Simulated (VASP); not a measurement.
# RbAlH4 in VASP: a series of runs, part 2 of 2

VASP 6.6.1. The steps go on from the part before.

## 3. Single point, PBE

Contents of INCAR:

```
SYSTEM = RbAlH4
ALGO     = Normal         ! electronic algorithm
EDIFF    = 1E-6           ! SCF threshold, eV
ENCUT    = 500            ! plane-wave cutoff, eV
GGA      = PE             ! functional
GGA_COMPAT= .FALSE.      
ISIF     = 2              ! what is computed and relaxed
ISMEAR   = 0              ! smearing method
LASPH    = .TRUE.         ! aspherical terms in the spheres
LCHARG   = .FALSE.        ! write CHGCAR
LREAL    = .FALSE.        ! projectors in reciprocal space
LWAVE    = .FALSE.        ! write WAVECAR
NBANDS   = 28             ! bands
NELM     = 120            ! most SCF steps
PREC     = Accurate       ! precision mode
SIGMA    = 0.1            ! smearing width, eV
```

Contents of KPOINTS:

```
k-points
0
G
  4 4 1
  0 0 0
```

Contents of POSCAR:

```
RbAlH4
1.0
    3.6544548809      0.0001720879     -0.0001858028
    0.0001717019      3.6546624788      0.0014821493
   -0.0006020631      0.0035887566     11.5948647302
Rb Al H
2 2 8
Direct
    0.4999272146      0.4999861793      0.2502705660
    0.4999965576      0.5000012767      0.7502874732
   -0.0000296760      0.0002691980      0.0000073167
    0.0000712341      0.0000419948      0.4999597064
   -0.0001140271      0.0000191154      0.3558474895
   -0.0000441227      0.0003541908      0.8559135368
    0.5000209506     -0.0000331870     -0.0000960259
    0.4999863159     -0.0001618495      0.4998851615
   -0.0000141892      0.5001630069     -0.0000838827
    0.0000460922      0.4998913276      0.4998709075
    0.0000806264     -0.0001259231      0.1440966329
    0.0000730237     -0.0004053300      0.6440411182
```

Potentials or basis: VASP PAW PBE potentials, release 64 (Rb_sv, Al, H).

Command:

```
> cat potpaw_PBE.64/Rb_sv/POTCAR potpaw_PBE.64/Al/POTCAR potpaw_PBE.64/H/POTCAR > POTCAR
> mpirun -np 1 vasp_std > vasp.out
```

OUTCAR:

```text
SYSTEM = RbAlH4
   EDIFF = 1E-6
   ENCUT = 500
   GGA = PE
   ISIF = 2
   ISMEAR = 0
   LASPH = .TRUE.
   LREAL = .FALSE.
   NELM = 120
   PREC = Accurate

 ion  position               nearest neighbor table
   1  0.500  0.500  0.250-   5 2.86   5 2.86   5 2.86   5 2.86  11 2.86  11 2.86  11 2.86  11 2.86
                             4 3.88   4 3.88   4 3.88   4 3.88   3 3.88   3 3.89   3 3.89   3 3.89
   2  0.500  0.500  0.750-   6 2.86   6 2.86  12 2.86   6 2.86   6 2.86  12 2.86  12 2.86  12 2.86
                             3 3.88   3 3.88   3 3.88   3 3.88   4 3.88   4 3.89   4 3.89   4 3.89
   3  1.000  0.000  0.000-  11 1.67   6 1.67   9 1.83   7 1.83   7 1.83   9 1.83   2 3.88   2 3.88
                             2 3.88   2 3.88   1 3.88   1 3.89   1 3.89   1 3.89
   4  0.000  0.000  0.500-  12 1.67   5 1.67  10 1.83   8 1.83   8 1.83  10 1.83   1 3.88   1 3.88
                             1 3.88   1 3.88   2 3.88   2 3.89   2 3.89   2 3.89
   5  1.000  0.000  0.356-   4 1.67   1 2.86   1 2.86   1 2.86   1 2.86
   6  1.000  0.000  0.856-   3 1.67   2 2.86   2 2.86   2 2.86   2 2.86
   7  0.500  1.000  1.000-   3 1.83   3 1.83
   8  0.500  1.000  0.500-   4 1.83   4 1.83
   9  1.000  0.500  1.000-   3 1.83   3 1.83
  10  0.000  0.500  0.500-   4 1.83   4 1.83
  11  0.000  1.000  0.144-   3 1.67   1 2.86   1 2.86   1 2.86   1 2.86
  12  0.000  1.000  0.644-   4 1.67   2 2.86   2 2.86   2 2.86   2 2.86

  LATTYP: Found a triclinic cell.
 ALAT       =    12.1547052449
 B/A-ratio  =     0.3006788490
 C/A-ratio  =     0.3006617451
 COS(alpha) =     0.0000940509
 COS(beta)  =     0.0001262996
 COS(gamma) =     0.2999967241

  Lattice vectors:

 A1 = (   0.0007737650,   3.6510737222, -11.5933825809)
 A2 = (   0.0001717019,   3.6546624788,   0.0014821493)
 A3 = (   3.6544548809,   0.0001720879,  -0.0001858028)

Analysis of symmetry for initial positions (statically):
=====================================================================
 Subroutine PRICEL returns:
 Original cell was already a primitive cell.

 Routine SETGRP: Setting up the symmetry group for a
 triclinic supercell.

[... 155 lines left out ...]
 Gauss-broadening in eV      SIGMA  =   0.10
  energy-cutoff  :      500.00
  volume of cell :      154.86
 maximum number of plane-waves:      3941
 NGX is ok and might be reduce to    28
   NGX = 13   NGY = 13   NGZ = 43

 number of electron      32.0000002 magnetization

 Free energy of the ion-electron system (eV)
  ---------------------------------------------------
  ext. energy  EPLUGINS =         0.00000000
  ---------------------------------------------------
  free energy    TOTEN  =       -38.24665395 eV

  energy without entropy =      -38.24665395  energy(sigma->0) =      -38.24665395

 E-fermi :   1.2973     XC(G=0):  -8.2928

 val. band max:        0.8563738087   @ k =   0.5000  -0.0000  -0.0000
 cond. band min:       3.1599035896   @ k =   0.5000   0.5000   0.0000
 fundamental gap:      2.3035297809
 Fermi energy:         1.2972877703

 k-point     1 :       0.0000    0.0000    0.0000
  band No.  band energies     occupation
      1     -25.6995      2.00000
      2     -25.6983      2.00000
      3     -10.0005      2.00000
      4      -9.8805      2.00000
      5      -9.4244      2.00000
      6      -9.4243      2.00000
[... 299 lines left out ...]
     27       7.2977      0.00000
     28       8.3143      0.00000

------------------------ aborting loop because EDIFF is reached ----------------------------------------

  FORCE on cell =-STRESS in cart. coord.  units (eV):
  Direction    XX          YY          ZZ          XY          YZ          ZX
  --------------------------------------------------------------------------------------
  -------------------------------------------------------------------------------------
  Total        0.0096257      0.0062875     -0.1198721     -0.0023040     -0.0121530      0.0002633
  in kB        0.0995882      0.0650511     -1.2402037     -0.0238378     -0.1257362      0.0027245
  external PRESSURE =      -0.3585215 kB  Pullay stress =       0.0000000 kB

 VOLUME and BASIS-vectors are now :
 -----------------------------------------------------------------------------
  energy-cutoff  :      500.00
  volume of cell :      154.86
      direct lattice vectors                 reciprocal lattice vectors
     3.654454881  0.000172088 -0.000185803     0.273638624 -0.000012862  0.000014213
     0.000171702  3.654662479  0.001482149    -0.000012889  0.273623114 -0.000084690
    -0.000602063  0.003588757 11.594864730     0.000004387 -0.000034977  0.086245088

 POSITION                                       TOTAL-FORCE (eV/Angst)
 -----------------------------------------------------------------------------------
      1.82690      1.82826      2.90250         0.000298      0.000100     -0.001008
      1.82685      1.83011      8.70013         0.000078      0.000135     -0.001260
      3.65435      0.00116     -0.00010         0.000465     -0.001849      0.000386
     -0.00004      0.00195      5.79697        -0.000902     -0.001795     -0.001299
      3.65382      0.00152      4.12582         0.000399      0.000727      0.009475
      3.65378      0.00454      9.92402         0.000214     -0.000123      0.006766
      1.82687      3.65822     11.59514        -0.000632      0.001369      0.000947
      1.82705      3.65595      5.79749         0.000892      0.000606      0.000109
      3.65389      1.83169     11.59445         0.000101     -0.000412      0.000641
     -0.00005      1.82873      5.79668        -0.000134      0.000284      0.000467
      0.00038      3.65472      1.67226        -0.000363      0.000247     -0.008618
      0.00005      3.65549      7.46905        -0.000417      0.000710     -0.006606
 -----------------------------------------------------------------------------------
    total drift:                               -0.000001     -0.000006     -0.000007

  FREE ENERGIE OF THE ION-ELECTRON SYSTEM (eV)
  ---------------------------------------------------
  free  energy   TOTEN  =       -38.2466539535 eV

  energy  without entropy=      -38.2466539535  energy(sigma->0) =      -38.24665395
```

stdout:

```text
POSCAR found type information on POSCAR RbAlH
 POSCAR found :  3 types and      12 ions
 scaLAPACK will be used
 LDA part: xc-table for (Slater+PW92), standard interpolation
 POSCAR, INCAR and KPOINTS ok, starting setup
 FFT: planning ... GRIDC
 FFT: planning ... GRID_SOFT
 FFT: planning ... GRID
 WAVECAR not read
 entering main loop
```

Wall time 53 s (1 thread of Intel Xeon 8481C, shared host); peak memory 0.26 GiB.

What came out:

| Property | Result |
| --- | --- |
| Free energy | -38.2467 eV |
| Pressure | 0.0 GPa |
| Largest force | 0.010 eV/Å |
| Band gap on the k mesh | 2.30 eV |

Forces on the atoms (eV/Å):
```
Rb   0.000  0.000 -0.001
Rb   0.000  0.000 -0.001
Al   0.000 -0.002  0.000
Al  -0.001 -0.002 -0.001
H    0.000  0.001  0.009
H    0.000  0.000  0.007
H   -0.001  0.001  0.001
H    0.001  0.001  0.000
H    0.000  0.000  0.001
H    0.000  0.000  0.000
H    0.000  0.000 -0.009
H    0.000  0.001 -0.007
```

Levels at points of the mesh, in eV from the valence-band top:
| k point | band 14 | band 15 | band 16 | band 17 | band 18 | band 19 |
| --- | --- | --- | --- | --- | --- | --- |
| (0.00, 0.00, 0.00) | -0.52 | -0.49 | -0.06 | 4.31 | 4.60 | 4.60 |
| (0.50, 0.00, 0.00) | -2.70 | -0.65 | 0.00 | 3.06 | 4.49 | 5.54 |
| (0.00, 0.50, 0.00) | -2.70 | -0.65 | 0.00 | 3.06 | 4.49 | 5.54 |
| (0.50, 0.50, 0.00) | -3.32 | -3.27 | -1.99 | 2.30 | 3.55 | 4.23 |

Caveat: the k points lie up to 0.54 Å⁻¹ apart. A k mesh can miss the band edges.

## 4. Single point, PBE

Contents of INCAR:

```
SYSTEM = RbAlH4
PREC = Accurate
ENCUT = 500
EDIFF = 1E-6
ISMEAR = 0
SIGMA = 0.1
LREAL = .False.
LASPH = .True.
NELM = 120
ALGO = Normal
ISIF = 2
LWAVE = .False.
LCHARG = .False.
GGA = PE
NBANDS = 28
GGA_COMPAT = .False.
```

Contents of KPOINTS:

```
Automatic mesh
0
Gamma
  4 4 1
  0 0 0
```

Contents of POSCAR:

```
RbAlH4
1.0
    3.6604388739      0.0000000000      0.0000000000
    0.0000000000      3.6604388739      0.0000000000
    0.0000000000      0.0000000000     11.5325309006
Rb Al H
2 2 8
Direct
    0.5000000000      0.5000000000      0.2500000000
    0.5000000000      0.5000000000      0.7500000000
    0.0000000000      0.0000000000      0.0000000000
    0.0000000000      0.0000000000      0.5000000000
    0.0000000000      0.0000000000      0.3552203642
    0.0000000000      0.0000000000      0.8552203642
    0.5000000000      0.0000000000      0.0000000000
    0.5000000000      0.0000000000      0.5000000000
    0.0000000000      0.5000000000      0.0000000000
    0.0000000000      0.5000000000      0.5000000000
    0.0000000000      0.0000000000      0.1447796358
    0.0000000000      0.0000000000      0.6447796358
```

Command:

```
> cat potpaw_PBE.64/Rb_sv/POTCAR potpaw_PBE.64/Al/POTCAR potpaw_PBE.64/H/POTCAR > POTCAR
> mpirun -np 1 vasp_std > vasp.out
```

Wall time 30 s (1 thread of Intel Xeon 8481C, shared host); peak memory 0.24 GiB.

The run converged. Its results:

| Item | Value |
| --- | --- |
| Free energy | -38.2462 eV |
| Pressure | 0.0 GPa |
| Largest force | 0.023 eV/Å |
| Band gap on the k mesh | 2.29 eV |

Forces in eV/Å, atoms in the order of the input:
```
Rb   0.000  0.000  0.000
Rb   0.000  0.000  0.000
Al   0.000  0.000  0.000
Al   0.000  0.000  0.000
H    0.000  0.000  0.023
H    0.000  0.000  0.023
H    0.000  0.000  0.000
H    0.000  0.000  0.000
H    0.000  0.000  0.000
H    0.000  0.000  0.000
H    0.000  0.000 -0.023
H    0.000  0.000 -0.023
```

Levels at points of the mesh, in eV from the valence-band top:
```
           k point  band 14  band 15  band 16  band 17  band 18  band 19
(0.00, 0.00, 0.00)    -0.55    -0.52    -0.06     4.34     4.55     4.55
(0.50, 0.00, 0.00)    -2.70    -0.69     0.00     3.04     4.48     5.48
(0.50, 0.50, 0.00)    -3.34    -3.32    -2.00     2.29     3.52     4.22
```

Caveat: the k points lie up to 0.54 Å⁻¹ apart. A k mesh can miss the band edges.

## 5. Single point, PBE

This run uses another cell than the first one, of 12.88 Å³/atom.

Contents of INCAR:

```
PREC = Accurate
ENCUT = 500
EDIFF = 1E-6
ISMEAR = 0
SIGMA = 0.02
LREAL = F
LASPH = T
NELM = 120
ALGO = Normal
ISIF = 2
LWAVE = F
LCHARG = F
GGA = PE
NBANDS = 17
GGA_COMPAT = F
```

Contents of KPOINTS:

```
Automatic mesh
0
Gamma
  8 8 6
```

Contents of POSCAR:

```
RbAlH4
1.0
    3.6604388739      0.0000000000      0.0000000000
    0.0000000000      3.6604388739      0.0000000000
    0.0000000000      0.0000000000      5.7662654503
Rb Al H
1 1 4
Direct
    0.5000000000      0.5000000000      0.5000000000
    0.0000000000      0.0000000000      0.0000000000
    0.0000000000      0.0000000000      0.7104407285
    0.5000000000      0.0000000000      0.0000000000
    0.0000000000      0.5000000000      0.0000000000
    0.0000000000      0.0000000000      0.2895592715
```

Potentials or basis: VASP PAW PBE potentials, release 64 (Rb_sv, Al, H).

Command:

```
> cat potpaw_PBE.64/Rb_sv/POTCAR potpaw_PBE.64/Al/POTCAR potpaw_PBE.64/H/POTCAR > POTCAR
> mpirun -np 1 vasp_std > vasp.out
```

OUTCAR:

```text
PREC = Accurate
   ENCUT = 500
   EDIFF = 1E-6
   ISMEAR = 0
   LREAL = F
   LASPH = T
   NELM = 120
   ISIF = 2
   GGA = PE

 ion  position               nearest neighbor table
   1  0.500  0.500  0.500-   3 2.86   6 2.86   3 2.86   6 2.86   3 2.86   6 2.86   3 2.86   6 2.86
                             2 3.87   2 3.87   2 3.87   2 3.87   2 3.87   2 3.87   2 3.87   2 3.87
   2  0.000  0.000  0.000-   3 1.67   6 1.67   5 1.83   4 1.83   5 1.83   4 1.83   1 3.87   1 3.87
                             1 3.87   1 3.87   1 3.87   1 3.87   1 3.87   1 3.87
   3  0.000  0.000  0.710-   2 1.67   1 2.86   1 2.86   1 2.86   1 2.86
   4  0.500  0.000  0.000-   2 1.83   2 1.83
   5  0.000  0.500  0.000-   2 1.83   2 1.83
   6  0.000  0.000  0.290-   2 1.67   1 2.86   1 2.86   1 2.86   1 2.86

  LATTYP: Found a simple tetragonal cell.
 ALAT       =     3.6604388739
 C/A-ratio  =     1.5752934686

  Lattice vectors:

 A1 = (   3.6604388739,   0.0000000000,   0.0000000000)
 A2 = (   0.0000000000,   3.6604388739,   0.0000000000)
 A3 = (   0.0000000000,   0.0000000000,   5.7662654503)

Analysis of symmetry for initial positions (statically):
=====================================================================
 Subroutine PRICEL returns:
[... 191 lines left out ...]
      3      -9.3993      2.00000
      4      -9.3993      2.00000
      5      -6.7844      2.00000
      6      -1.7350      2.00000
[... 457 lines left out ...]
      4      -9.4373      2.00000
      5      -4.8947      2.00000
      6      -3.0184      2.00000
[... 9 lines left out ...]
     16       9.8832      0.00000
     17      11.3464      0.00000

 [... further k-points ...]

------------------------ aborting loop because EDIFF is reached ----------------------------------------

  FORCE on cell =-STRESS in cart. coord.  units (eV):
  Direction    XX          YY          ZZ          XY          YZ          ZX
  --------------------------------------------------------------------------------------
  -------------------------------------------------------------------------------------
  Total       -0.0403804     -0.0403804     -0.0549889      0.0000000     -0.0000000     -0.0000000
  in kB       -0.8373752     -0.8373752     -1.1403136      0.0000000     -0.0000000     -0.0000000
  external PRESSURE =      -0.9383546 kB  Pullay stress =       0.0000000 kB

 VOLUME and BASIS-vectors are now :
 -----------------------------------------------------------------------------
  energy-cutoff  :      500.00
  volume of cell :       77.26
      direct lattice vectors                 reciprocal lattice vectors
     3.660438874  0.000000000  0.000000000     0.273191285  0.000000000  0.000000000
     0.000000000  3.660438874  0.000000000     0.000000000  0.273191285  0.000000000
     0.000000000  0.000000000  5.766265450     0.000000000  0.000000000  0.173422471

 POSITION                                       TOTAL-FORCE (eV/Angst)
 -----------------------------------------------------------------------------------
      1.83022      1.83022      2.88313         0.000000      0.000000     -0.000000
      0.00000      0.00000      0.00000         0.000000      0.000000     -0.000000
      0.00000      0.00000      4.09659         0.000000     -0.000000      0.004637
      1.83022      0.00000      0.00000         0.000000      0.000000     -0.000000
      0.00000      1.83022      0.00000         0.000000      0.000000     -0.000000
      0.00000      0.00000      1.66968        -0.000000      0.000000     -0.004637
 -----------------------------------------------------------------------------------
    total drift:                                0.000000      0.000000      0.000000

  FREE ENERGIE OF THE ION-ELECTRON SYSTEM (eV)
  ---------------------------------------------------
  free  energy   TOTEN  =       -19.1323844115 eV

  energy  without entropy=      -19.1323844115  energy(sigma->0) =      -19.13238441
```

stdout:

```text
POSCAR found type information on POSCAR RbAlH
 POSCAR found :  3 types and       6 ions
 scaLAPACK will be used
 LDA part: xc-table for (Slater+PW92), standard interpolation
 POSCAR, INCAR and KPOINTS ok, starting setup
 FFT: planning ... GRIDC
 FFT: planning ... GRID_SOFT
 FFT: planning ... GRID
 WAVECAR not read
 entering main loop
```

Run time: 49 s. Hardware: 1 thread of Intel Xeon 8481C, shared host; peak memory 0.22 GiB.

What came out:

```yaml
Free_energy: -19.1324 eV
Pressure: -0.1 GPa
Largest_force: 0.005 eV/Å
Band_gap_on_the_k_mesh: 2.29 eV (least direct gap 3.05 eV)
```

Forces on the atoms (eV/Å):
```
Rb   0.000  0.000  0.000
Al   0.000  0.000  0.000
H    0.000  0.000  0.005
H    0.000  0.000  0.000
H    0.000  0.000  0.000
H    0.000  0.000 -0.005
```

## 6. Single point, PBE

This run uses another cell than the first one, of 12.88 Å³/atom.

Contents of INCAR:

```
SYSTEM = RbAlH4
PREC = Accurate ; ENCUT = 500
EDIFF = 1E-6 ; ISMEAR = 0
SIGMA = 0.01 ; LREAL = .False.
LASPH = .True. ; NELM = 120
ALGO = Normal ; ISIF = 2
LWAVE = .False. ; LCHARG = .False.
GGA = PE ; NBANDS = 17
GGA_COMPAT = .False.
```

Contents of KPOINTS:

```
Automatic mesh
0
Gamma
  8 8 6
  0 0 0
```

POSCAR is that of step 5.

Potentials or basis: VASP PAW PBE potentials, release 64 (Rb_sv, Al, H).

Command:

```
> cat potpaw_PBE.64/Rb_sv/POTCAR potpaw_PBE.64/Al/POTCAR potpaw_PBE.64/H/POTCAR > POTCAR
> mpirun -np 1 vasp_std > vasp.out
```

OUTCAR:

```text
SYSTEM = RbAlH4
   PREC = Accurate
   ENCUT = 500
   EDIFF = 1E-6
   ISMEAR = 0
   LREAL = .False.
   LASPH = .True.
   NELM = 120
   ISIF = 2
   GGA = PE

 ion  position               nearest neighbor table
   1  0.500  0.500  0.500-   3 2.86   6 2.86   3 2.86   6 2.86   3 2.86   6 2.86   3 2.86   6 2.86
                             2 3.87   2 3.87   2 3.87   2 3.87   2 3.87   2 3.87   2 3.87   2 3.87
   2  0.000  0.000  0.000-   3 1.67   6 1.67   5 1.83   4 1.83   5 1.83   4 1.83   1 3.87   1 3.87
                             1 3.87   1 3.87   1 3.87   1 3.87   1 3.87   1 3.87
[... 693 lines left out ...]
  Total       -0.0403804     -0.0403804     -0.0549889      0.0000000      0.0000000      0.0000000
  in kB       -0.8373751     -0.8373751     -1.1403137      0.0000000      0.0000000      0.0000000
  external PRESSURE =      -0.9383547 kB  Pullay stress =       0.0000000 kB

 VOLUME and BASIS-vectors are now :
 -----------------------------------------------------------------------------
  energy-cutoff  :      500.00
  volume of cell :       77.26
      direct lattice vectors                 reciprocal lattice vectors
     3.660438874  0.000000000  0.000000000     0.273191285  0.000000000  0.000000000
     0.000000000  3.660438874  0.000000000     0.000000000  0.273191285  0.000000000
     0.000000000  0.000000000  5.766265450     0.000000000  0.000000000  0.173422471

 POSITION                                       TOTAL-FORCE (eV/Angst)
 -----------------------------------------------------------------------------------
      1.83022      1.83022      2.88313         0.000000      0.000000      0.000000
      0.00000      0.00000      0.00000         0.000000      0.000000      0.000000
      0.00000      0.00000      4.09659         0.000000      0.000000      0.004637
      1.83022      0.00000      0.00000         0.000000      0.000000      0.000000
      0.00000      1.83022      0.00000         0.000000      0.000000      0.000000
      0.00000      0.00000      1.66968        -0.000000     -0.000000     -0.004637
 -----------------------------------------------------------------------------------
    total drift:                                0.000000      0.000000      0.000000

  FREE ENERGIE OF THE ION-ELECTRON SYSTEM (eV)
  ---------------------------------------------------
  free  energy   TOTEN  =       -19.1323844115 eV

  energy  without entropy=      -19.1323844115  energy(sigma->0) =      -19.13238441
```

It took 34 s on 1 thread of Intel Xeon 8481C, shared host; peak memory 0.22 GiB.

Results:

* Free energy: -19.1324 eV
* Pressure: -0.1 GPa
* Largest force: 0.005 eV/Å
* Band gap on the k mesh: 2.29 eV (least direct gap 3.05 eV)

Forces on the atoms (eV/Å):
```
Rb   0.000  0.000  0.000
Al   0.000  0.000  0.000
H    0.000  0.000  0.005
H    0.000  0.000  0.000
H    0.000  0.000  0.000
H    0.000  0.000 -0.005
```

## 7. Overview

```tsv
cell	k mesh	smearing	gap on the mesh (eV)	pressure (GPa)	largest force (eV/Å)
a = 4.046, b = 4.046, c = 7.802 Å, 6 atoms, atomic positions A	4 × 4 × 2	gaussian 0.1 eV	1.27	-7.5	0.95
a = 3.654, b = 3.655, c = 11.595 Å, 12 atoms, atomic positions B	4 × 4 × 1	gaussian 0.1 eV	2.30	0.0	0.01
a = 3.660, b = 3.660, c = 11.533 Å, 12 atoms, atomic positions C	4 × 4 × 1	gaussian 0.1 eV	2.29	0.0	0.02
a = 3.660, b = 3.660, c = 5.766 Å, 6 atoms, atomic positions D	8 × 8 × 6	gaussian 0.02 eV	2.29	-0.1	-
a = 3.660, b = 3.660, c = 5.766 Å, 6 atoms, atomic positions D	8 × 8 × 6	gaussian 0.01 eV	2.29	-0.1	-
```

Alike in all rows: task single point; level PBE; potentials or basis VASP PAW PBE potentials, release 64 (Rb_sv, Al, H); no spin polarisation; cutoff (eV) 500.

Caveats: some runs use coarse meshes; the cell stands under tension (at least some runs).

Absolute energies hang on the potentials; compare differences alone.
